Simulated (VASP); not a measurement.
All values below come from PBE GGA, VASP's PBE PAW potentials (set 64) (plane waves; VASP).

A VASP calculation is set up with these files.

**KPOINTS**
```
Automatic mesh
0
gamma
  10 10 6
```

INCAR:
```
SYSTEM = Tb
PREC = Accurate
ENCUT = 480
EDIFF = 1E-7
NELM = 100
ALGO = Normal
LREAL = .FALSE.
LASPH = .TRUE.
ISMEAR = 1
SIGMA = 0.1
GGA = PE
LMAXMIX = 6
LWAVE = .FALSE.
LCHARG = .FALSE.
ISIF = 3
IBRION = 2
NSW = 40
EDIFFG = -0.01
PSTRESS = 150
```

**POSCAR**
```
Tb
1
    1.8217236983    -3.1553175327    -0.0000000000
    1.8217236983     3.1553175327     0.0000000000
   -0.0000000000    -0.0000000000     5.6469661448
Tb
2
Direct
  0.3333330000   0.6666670000   0.2500000000
  0.6666670000   0.3333330000   0.7500000000
```

POTCAR, in this order: Tb_3 (PBE.64 set). Program: vasp_std.

What VASP printed:

**OSZICAR**
```
...
DAV:   2    -0.111305999585E+02    0.10832E+02   -0.22176E+01  1471   0.441E+01    0.119E+01
DAV:   3    -0.695065957425E+01    0.41799E+01   -0.11316E+01  1471   0.312E+01    0.372E+00
DAV:   4    -0.699274904561E+01   -0.42089E-01   -0.58849E-01  1621   0.709E+00    0.185E+00
DAV:   5    -0.698922035811E+01    0.35287E-02   -0.46752E-02  1676   0.161E+00    0.448E-01
DAV:   6    -0.698832644885E+01    0.89391E-03   -0.34581E-03  1646   0.481E-01    0.286E-01
DAV:   7    -0.698837730450E+01   -0.50856E-04   -0.17954E-04  1661   0.120E-01    0.459E-02
DAV:   8    -0.698837328750E+01    0.40170E-05   -0.89777E-06  1636   0.242E-02    0.209E-02
DAV:   9    -0.698836963188E+01    0.36556E-05   -0.44145E-06  1621   0.199E-02    0.582E-03
DAV:  10    -0.698836992747E+01   -0.29558E-06   -0.25534E-07  1332   0.497E-03    0.115E-03
DAV:  11    -0.698836982199E+01    0.10547E-06   -0.10935E-08   783   0.104E-03    0.430E-04
DAV:  12    -0.698836983763E+01   -0.15637E-07   -0.15645E-09   783   0.397E-04
   2 F= -.32057839E+01 E0= -.32054973E+01  d E =-.165159E+00
       N       E                     dE             d eps       ncg     rms          rms(c)
DAV:   1    -0.115900352484E+02   -0.46017E+01   -0.62309E+01  1456   0.683E+01    0.108E+01
DAV:   2    -0.949887513159E+01    0.20912E+01   -0.42930E+00  1526   0.193E+01    0.502E+00
DAV:   3    -0.858390143177E+01    0.91497E+00   -0.18219E+00  1666   0.111E+01    0.125E+00
DAV:   4    -0.857065543054E+01    0.13246E-01   -0.16473E-01  1764   0.362E+00    0.969E-01
DAV:   5    -0.857378836848E+01   -0.31329E-02   -0.12515E-02  1541   0.817E-01    0.168E-01
DAV:   6    -0.857352079998E+01    0.26757E-03   -0.22000E-03  1746   0.386E-01    0.103E-01
DAV:   7    -0.857350507953E+01    0.15720E-04   -0.13338E-04  1805   0.106E-01    0.250E-02
DAV:   8    -0.857350437397E+01    0.70556E-06   -0.34819E-06  1639   0.177E-02    0.755E-03
DAV:   9    -0.857350437655E+01   -0.25786E-08   -0.19783E-07  1396   0.398E-03
   3 F= -.38351054E+01 E0= -.38349253E+01  d E =-.794481E+00
       N       E                     dE             d eps       ncg     rms          rms(c)
DAV:   1    -0.854659171587E+01    0.26913E-01   -0.48977E-02  1461   0.188E+00    0.290E-01
DAV:   2    -0.854487396725E+01    0.17177E-02   -0.38723E-03  1511   0.565E-01    0.140E-01
DAV:   3    -0.854410304265E+01    0.77092E-03   -0.19429E-03  1571   0.372E-01    0.499E-02
DAV:   4    -0.854411236617E+01   -0.93235E-05   -0.10158E-04  1744   0.891E-02    0.393E-02
DAV:   5    -0.854411876737E+01   -0.64012E-05   -0.12633E-05  1461   0.260E-02    0.452E-03
DAV:   6    -0.854411864991E+01    0.11746E-06   -0.17329E-06  1704   0.111E-02    0.371E-03
DAV:   7    -0.854411818762E+01    0.46229E-06   -0.13541E-07   773   0.357E-03    0.619E-04
DAV:   8    -0.854411823751E+01   -0.49888E-07   -0.17645E-08   743   0.140E-03
   4 F= -.38357097E+01 E0= -.38353953E+01  d E =-.795085E+00
       N       E                     dE             d eps       ncg     rms          rms(c)
DAV:   1    -0.852050751536E+01    0.23611E-01   -0.34549E-02  1456   0.158E+00    0.243E-01
DAV:   2    -0.851929703997E+01    0.12105E-02   -0.27343E-03  1501   0.475E-01    0.118E-01
DAV:   3    -0.851875326686E+01    0.54377E-03   -0.13669E-03  1566   0.312E-01    0.412E-02
DAV:   4    -0.851876022296E+01   -0.69561E-05   -0.71622E-05  1754   0.748E-02    0.324E-02
DAV:   5    -0.851876552728E+01   -0.53043E-05   -0.87907E-06  1461   0.217E-02    0.379E-03
DAV:   6    -0.851876545527E+01    0.72013E-07   -0.12393E-06  1684   0.943E-03    0.310E-03
DAV:   7    -0.851876507756E+01    0.37771E-06   -0.93956E-08   758   0.298E-03    0.506E-04
DAV:   8    -0.851876511919E+01   -0.41626E-07   -0.12244E-08   728   0.116E-03
   5 F= -.38354063E+01 E0= -.38349654E+01  d E =-.794781E+00
       N       E                     dE             d eps       ncg     rms          rms(c)
DAV:   1    -0.852761253444E+01   -0.88475E-02   -0.56480E-01  1471   0.563E+00    0.465E-01
DAV:   2    -0.852067599628E+01    0.69365E-02   -0.10346E-02  1696   0.912E-01    0.364E-01
DAV:   3    -0.851776062238E+01    0.29154E-02   -0.34121E-03  1758   0.470E-01    0.205E-01
DAV:   4    -0.851771266354E+01    0.47959E-04   -0.53308E-04  1844   0.184E-01    0.886E-02
DAV:   5    -0.851771555996E+01   -0.28964E-05   -0.14582E-05  1772   0.318E-02    0.947E-03
DAV:   6    -0.851771511075E+01    0.44921E-06   -0.12762E-06  1894   0.855E-03    0.336E-03
DAV:   7    -0.851771503472E+01    0.76024E-07   -0.83965E-08   783   0.279E-03
   6 F= -.38412644E+01 E0= -.38403948E+01  d E =-.585814E-02
       N       E                     dE             d eps       ncg     rms          rms(c)
DAV:   1    -0.856146351776E+01   -0.43748E-01   -0.29830E+00  1476   0.129E+01    0.115E+00
DAV:   2    -0.852160804479E+01    0.39855E-01   -0.57147E-02  1666   0.211E+00    0.862E-01
DAV:   3    -0.850445255651E+01    0.17155E-01   -0.22270E-02  1763   0.117E+00    0.391E-01
DAV:   4    -0.850443696306E+01    0.15593E-04   -0.27204E-03  1823   0.408E-01    0.189E-01
DAV:   5    -0.850445082175E+01   -0.13859E-04   -0.62068E-05  1808   0.652E-02    0.962E-03
DAV:   6    -0.850444856193E+01    0.22598E-05   -0.72446E-06  1887   0.205E-02    0.623E-03
DAV:   7    -0.850444841131E+01    0.15063E-06   -0.58534E-07  1551   0.656E-03    0.974E-04
DAV:   8    -0.850444843107E+01   -0.19768E-07   -0.14533E-08   788   0.108E-03
   7 F= -.38465377E+01 E0= -.38463548E+01  d E =-.111314E-01
       N       E                     dE             d eps       ncg     rms          rms(c)
DAV:   1    -0.850509063732E+01   -0.64223E-03   -0.24770E-03  1461   0.377E-01    0.324E-02
DAV:   2    -0.850505545812E+01    0.35179E-04   -0.47106E-05  1671   0.620E-02    0.222E-02
DAV:   3    -0.850504045105E+01    0.15007E-04   -0.19919E-05  1742   0.361E-02    0.101E-02
DAV:   4    -0.850504044710E+01    0.39445E-08   -0.26364E-06  1834   0.127E-02    0.533E-03
DAV:   5    -0.850504041638E+01    0.30720E-07   -0.48852E-08   778   0.202E-03
   8 F= -.38465448E+01 E0= -.38463155E+01  d E =-.111385E-01
       N       E                     dE             d eps       ncg     rms          rms(c)
DAV:   1    -0.855347429934E+01   -0.48434E-01   -0.10465E-01  1461   0.275E+00    0.410E-01
DAV:   2    -0.854982957874E+01    0.36447E-02   -0.81812E-03  1496   0.821E-01    0.206E-01
DAV:   3    -0.854819137072E+01    0.16382E-02   -0.41356E-03  1561   0.541E-01    0.704E-02
DAV:   4    -0.854820362246E+01   -0.12252E-04   -0.21399E-04  1766   0.129E-01    0.552E-02
DAV:   5    -0.854819858125E+01    0.50412E-05   -0.27195E-05  1476   0.384E-02    0.701E-03
DAV:   6    -0.854819754951E+01    0.10317E-05   -0.38152E-06  1637   0.166E-02    0.575E-03
DAV:   7    -0.854819817139E+01   -0.62188E-06   -0.41733E-07  1443   0.582E-03    0.124E-03
DAV:   8    -0.854819806096E+01    0.11043E-06   -0.13861E-08   728   0.110E-03    0.339E-04
DAV:   9    -0.854819805479E+01    0.61659E-08   -0.14981E-09   728   0.354E-04
   9 F= -.38463574E+01 E0= -.38460343E+01  d E =0.187327E-03
       N       E                     dE             d eps       ncg     rms          rms(c)
DAV:   1    -0.852478679012E+01    0.23411E-01   -0.36380E-02  1456   0.162E+00    0.241E-01
DAV:   2    -0.852351420894E+01    0.12726E-02   -0.28612E-03  1491   0.486E-01    0.121E-01
DAV:   3    -0.852294146746E+01    0.57274E-03   -0.14673E-03  1551   0.324E-01    0.422E-02
DAV:   4    -0.852294952568E+01   -0.80582E-05   -0.73670E-05  1766   0.756E-02    0.331E-02
DAV:   5    -0.852295526743E+01   -0.57417E-05   -0.95637E-06  1471   0.228E-02    0.424E-03
DAV:   6    -0.852295502506E+01    0.24236E-06   -0.13016E-06  1617   0.974E-03    0.355E-03
DAV:   7    -0.852295458374E+01    0.44132E-06   -0.12776E-07   758   0.343E-03    0.669E-04
DAV:   8    -0.852295463983E+01   -0.56090E-07   -0.16568E-08   728   0.134E-03
  10 F= -.38467258E+01 E0= -.38464569E+01  d E =-.180990E-03
```

### OUTCAR
```
------------------------ aborting loop because EDIFF is reached ----------------------------------------
  FORCE on cell =-STRESS in cart. coord.  units (eV):
  Direction    XX          YY          ZZ          XY          YZ          ZX
  --------------------------------------------------------------------------------------
  Total        4.6743121      4.6743095      4.6795974      0.0000000     -0.0000000      0.0000000
  in kB      149.9385145    149.9384312    150.1080515      0.0000000     -0.0000000      0.0000000
  external PRESSURE =      -0.0050009 kB  Pullay stress =     150.0000000 kB
  volume of cell :       49.95
      direct lattice vectors                 reciprocal lattice vectors
     1.642291524 -2.844531571 -0.000000000     0.304452646 -0.175775866  0.000000000
     1.642291524  2.844531571 -0.000000000     0.304452646  0.175775866 -0.000000000
     0.000000000  0.000000000  5.345939964     0.000000000 -0.000000000  0.187057843
 POSITION                                       TOTAL-FORCE (eV/Angst)
 -----------------------------------------------------------------------------------
      1.64229      0.94818      1.33648        -0.000000      0.000000      0.000000
      1.64229     -0.94818      4.00945         0.000000     -0.000000     -0.000000
 -----------------------------------------------------------------------------------
    total drift:                                0.000000      0.000086     -0.000010
  FREE ENERGIE OF THE ION-ELECTRON SYSTEM (eV)
  ---------------------------------------------------
  free  energy   TOTEN  =        -8.5229546398 eV

  energy  without entropy=       -8.5221481069  energy(sigma->0) =       -8.52268580
  enthalpy is  TOTEN    =        -3.8467257639 eV   P V=        4.6762288759

 reached required accuracy - stopping structural energy minimisation
```
(Selected blocks of OUTCAR.)

CONTCAR:
```
Tb
   1.00000000000000
     1.6422915244062233   -2.8445315707454801   -0.0000000000000000
     1.6422915244062233    2.8445315707454801   -0.0000000000000000
     0.0000000000000000    0.0000000000000000    5.3459399637394807
  Tb
     2
Direct
     0.3333330000000032    0.6666669999999968    0.2500000000000000
     0.6666669999999968    0.3333330000000032    0.7500000000000000
```

The 4f electrons are frozen in the core of the lanthanide potential, so 4f levels and their magnetism are missing. Energy and stress use the plane-wave basis of the starting cell.

The material is the metal Tb in the hcp structure, run without spin polarisation. This run relaxes it under an external pressure of 15 GPa, where real Tb has left hcp for other close-packed stackings. Symmetry was kept, so distortions that lower it aren't found.
